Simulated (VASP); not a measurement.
These are PBE GGA, VASP's PBE PAW potentials (set 64) (plane waves; VASP 6.6.1) values and carry that method's errors.

A VASP calculation is set up with these files.

### KPOINTS
```
Automatic mesh
0
Gamma
5 5 1
0 0 0
```

### INCAR
```
# general
SYSTEM   =  BaF2(111) slab
PREC     =  Normal
ENCUT    =  450   # plane-wave cut-off (eV)
LREAL    =  F   # projection in real space or not
LASPH    =  T

# electronic loop
EDIFF    =  1E-5   # SCF stop (eV)
NELM     =  100   # most electronic steps
NELMIN   =  4
ALGO     =  Normal
LMAXMIX  =  4

# smearing
ISMEAR   =  0
SIGMA    =  0.05

# functional
GGA      =  PE   # PBE

# ions
IBRION   =  2
NSW      =  50
ISIF     =  2
EDIFFG   =  -0.03   # ionic stop

# output
LWAVE    =  T
LCHARG   =  F

# other
LDIPOL   =  T
IDIPOL   =  3
DIPOL    =  0.5 0.5 0.5
```

POSCAR:
```
BaF2(111) slab
1
    4.4466162981     0.0000000000     0.0000000000
   -2.2233081490     3.8508826103    -0.0000000000
   -0.0000000000    -0.0000000000    26.1059696716
F Ba
6 3
Direct
  0.6666670000   0.3333330000   0.3261580000
  0.3333330000   0.6666670000   0.4652320000
  0.0000000000   0.0000000000   0.3956950000
  0.0000000000   0.0000000000   0.6043050000
  0.6666670000   0.3333330000   0.5347680000
  0.3333330000   0.6666670000   0.6738420000
  0.3333330000   0.6666670000   0.3609270000
  0.0000000000   0.0000000000   0.5000000000
  0.6666670000   0.3333330000   0.6390730000
```

POTCAR, in this order: F Ba_sv (PBE.64 set). Program: vasp_std.

What does the run give for the energy per atom (σ→0)?

```yaml
energy per atom (σ→0): -5.646 eV/atom
```

**OSZICAR**
```
...
DAV:   2    -0.508165541906E+02   -0.16458E-01   -0.17551E-01   460   0.211E+00    0.180E-01
DAV:   3    -0.508158276337E+02    0.72656E-03   -0.23571E-03   601   0.262E-01    0.111E-01
DAV:   4    -0.508150805040E+02    0.74713E-03   -0.10771E-03   513   0.263E-01    0.381E-02
DAV:   5    -0.508149697565E+02    0.11075E-03   -0.49383E-04   532   0.164E-01    0.171E-02
DAV:   6    -0.508149380343E+02    0.31722E-04   -0.71269E-05   556   0.707E-02    0.129E-02
DAV:   7    -0.508149213543E+02    0.16680E-04   -0.25565E-05   452   0.471E-02    0.765E-03
DAV:   8    -0.508149201883E+02    0.11660E-05   -0.18439E-05   401   0.458E-02
   5 F= -.50814920E+02 E0= -.50814920E+02  d E =-.507728E-02
```

The cell is a thin slab with vacuum, built from BaF2 (fluorite): (111) face.
